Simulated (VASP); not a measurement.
A run of VASP 6.6.1:

INCAR

```
PREC = Accurate
ENCUT = 520
EDIFF = 1E-6
ISMEAR = 1
SIGMA = 0.0994
LREAL = Auto
LASPH = T
NELM = 60
ALGO = Fast
ISIF = 2
LWAVE = F
LCHARG = F
GGA = PS
NBANDS = 70
```

File KPOINTS:

```
Automatic mesh
0
Gamma
  3 2 2
```

File POSCAR:

```
Cs4BTe2O2F7
1.0
    6.8490180000      0.0101490000     -0.0074790000
    3.4134130000     -7.4528730000     -0.0080970000
    0.0080110000     -0.0042680000     -7.3479270000
Cs F B O Te
4 7 1 2 2
Direct
    0.5629153625      0.8719996619      0.7524114454
    0.4329967628      0.1365872476      0.2561091952
    0.2391967292      0.5101290292      0.7471272555
    0.7689923411      0.4828215499      0.2635449835
    0.1321553932      0.2228114093      0.9433244922
    0.8707747307      0.7910631121      0.4401553306
    0.3295810015      0.7915385064      0.0494271345
    0.6549270252      0.2265940810      0.5658262621
    0.1120235339      0.2383393634      0.5461388419
    0.6775763089      0.2260821871      0.9542862660
    0.3527026022      0.7752182243      0.4621850755
    0.8819223189      0.7507958955      0.0583813514
    0.7558366150      0.4781926077      0.7540325554
    0.2318824671      0.5140226081      0.2570660691
    0.8911196091      0.2289585067      0.7500703858
    0.1091292536      0.7966454979      0.2494917796
```

Potentials or basis: VASP PAW PBE potentials, release 64 (Cs_sv, F, B, O, Te).

The run is started by

```bash
$ cat potpaw_PBE.64/Cs_sv/POTCAR potpaw_PBE.64/F/POTCAR potpaw_PBE.64/B/POTCAR potpaw_PBE.64/O/POTCAR potpaw_PBE.64/Te/POTCAR > POTCAR
$ mpirun -np 1 vasp_std > vasp.out
```

Hardware: 1 thread of Intel(R) Xeon(R) 6975P-C (Granite Rapids), with other jobs on the host.

**Question.** How long does it take, and how much memory?

**Answer.** Wall time 4.2 min on 1 thread of Intel(R) Xeon(R) 6975P-C (Granite Rapids) (shared host), peak memory 0.5 GiB. Counts: scf iterations 18, k points 8.
